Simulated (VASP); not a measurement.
Output of a VASP run:

File OSZICAR:
```
       N       E                     dE             d eps       ncg     rms          rms(c)
DAV:   1     0.302610857824E+01    0.30261E+01   -0.35963E+03   584   0.823E+02
DAV:   2    -0.282378594020E+02   -0.31264E+02   -0.30828E+02   720   0.101E+02
DAV:   3    -0.293162809478E+02   -0.10784E+01   -0.10784E+01   656   0.262E+01
DAV:   4    -0.293203792428E+02   -0.40983E-02   -0.40983E-02   904   0.189E+00
DAV:   5    -0.293203858208E+02   -0.65780E-05   -0.65780E-05   632   0.491E-02    0.311E+00
DAV:   6    -0.276070960680E+02    0.17133E+01   -0.95458E-01   680   0.724E+00    0.214E+00
DAV:   7    -0.277125256658E+02   -0.10543E+00   -0.30386E-01   560   0.682E+00    0.935E-01
DAV:   8    -0.278523072722E+02   -0.13978E+00   -0.30535E-01   600   0.500E+00    0.633E-01
DAV:   9    -0.278145206398E+02    0.37787E-01   -0.10592E-01   560   0.387E+00    0.323E-01
DAV:  10    -0.279070974507E+02   -0.92577E-01   -0.43984E-02   560   0.245E+00    0.940E-02
DAV:  11    -0.279098977468E+02   -0.28003E-02   -0.75926E-03   560   0.152E+00    0.621E-02
DAV:  12    -0.279121425660E+02   -0.22448E-02   -0.51381E-03   560   0.115E+00    0.347E-02
DAV:  13    -0.279122614810E+02   -0.11891E-03   -0.10223E-03   560   0.494E-01    0.241E-02
DAV:  14    -0.279119228196E+02    0.33866E-03   -0.21204E-04   608   0.207E-01    0.102E-02
DAV:  15    -0.279119190304E+02    0.37893E-05   -0.67051E-06   760   0.346E-02    0.464E-03
DAV:  16    -0.279119155214E+02    0.35090E-05   -0.11156E-06   600   0.162E-02    0.113E-03
DAV:  17    -0.279119173947E+02   -0.18734E-05   -0.75283E-07   584   0.146E-02    0.477E-04
DAV:  18    -0.279119183717E+02   -0.97701E-06   -0.10092E-07   616   0.590E-03    0.364E-04
DAV:  19    -0.279119176248E+02    0.74698E-06   -0.35505E-08   520   0.335E-03    0.925E-05
DAV:  20    -0.279119181399E+02   -0.51512E-06   -0.11091E-08   312   0.159E-03    0.500E-05
DAV:  21    -0.279119180962E+02    0.43643E-07   -0.43934E-10   328   0.276E-04
   1 F= -.27911918E+02 E0= -.27911918E+02  d E =0.000000E+00
       N       E                     dE             ncg
       N       E                     dE             ncg
```

### OUTCAR
```
------------------------ aborting loop because EDIFF is reached ----------------------------------------
  FORCE on cell =-STRESS in cart. coord.  units (eV):
  Direction    XX          YY          ZZ          XY          YZ          ZX
  --------------------------------------------------------------------------------------
  Total        0.0083130      0.0083130      0.0083130      0.0000000      0.0000000      0.0000000
  in kB        0.3282473      0.3282473      0.3282473      0.0000000      0.0000000      0.0000000
  external PRESSURE =       0.3282473 kB  Pullay stress =       0.0000000 kB
  volume of cell :       40.58
      direct lattice vectors                 reciprocal lattice vectors
     0.000000000  2.727385136  2.727385136    -0.183325777  0.183325777  0.183325777
     2.727385136  0.000000000  2.727385136     0.183325777 -0.183325777  0.183325777
     2.727385136  2.727385136  0.000000000     0.183325777  0.183325777 -0.183325777
 POSITION                                       TOTAL-FORCE (eV/Angst)
 -----------------------------------------------------------------------------------
      0.00000      0.00000      0.00000        -0.000000     -0.000000      0.000000
      2.72739      2.72739      2.72739         0.000000      0.000000      0.000000
 -----------------------------------------------------------------------------------
    total drift:                               -0.000000     -0.000000      0.000000
  FREE ENERGIE OF THE ION-ELECTRON SYSTEM (eV)
  ---------------------------------------------------
  free  energy   TOTEN  =       -27.9119180962 eV

  energy  without entropy=      -27.9119180962  energy(sigma->0) =      -27.91191810

 total charge

# of ion       s       p       d       tot
------------------------------------------
    1        0.129   0.117   0.032   0.278
    2        1.429   2.565   0.011   4.005
--------------------------------------------------
tot          1.558   2.682   0.043   4.283
```
(Selected blocks of OUTCAR.)

File POSCAR:
```
MgSe
1
    0.0000000000     2.7273851360     2.7273851360
    2.7273851360     0.0000000000     2.7273851360
    2.7273851360     2.7273851360     0.0000000000
Mg Se
1 1
Direct
  1.0000000000   1.0000000000   0.0000000000
  0.5000000000   0.5000000000   0.5000000000
```

Problem. Reconstruct the remaining input files.

Solution. Several could match; the one computed here: the input of the run itself, SCAN meta-GGA, plane waves, VASP's PBE PAW potentials (set 64).

KPOINTS:
```
K-points
0
Gamma
 9 9 9
0 0 0
```

**INCAR**
```
! general
SYSTEM   =  MgSe
PREC     =  Accurate
ENCUT    =  520
LREAL    =  F
LASPH    =  T

! electronic loop
EDIFF    =  1E-7
NELM     =  100
ALGO     =  Normal
LMAXMIX  =  4
LMIXTAU  =  T

! smearing
ISMEAR   =  -5

! functional
METAGGA  =  SCAN

! ions
ISIF     =  2

! output
LWAVE    =  F
LCHARG   =  F
LORBIT   =  11
NEDOS    =  601
```

**KPOINTS_OPT**
```
k-points along high-symmetry lines
10
Line-mode
Reciprocal
  0.000000   0.000000   0.000000 ! GAMMA
  0.500000  -0.000000   0.500000 ! X

  0.500000  -0.000000   0.500000 ! X
  0.625000   0.250000   0.625000 ! U

  0.375000   0.375000   0.750000 ! K
  0.000000   0.000000   0.000000 ! GAMMA

  0.000000   0.000000   0.000000 ! GAMMA
  0.500000   0.500000   0.500000 ! L

  0.500000   0.500000   0.500000 ! L
  0.500000   0.250000   0.750000 ! W

  0.500000   0.250000   0.750000 ! W
  0.500000  -0.000000   0.500000 ! X
```

POTCAR, in this order: Mg Se (PBE.64 set). Program: vasp_std.

The compound is MgSe in the rock salt structure. It was relaxed first.
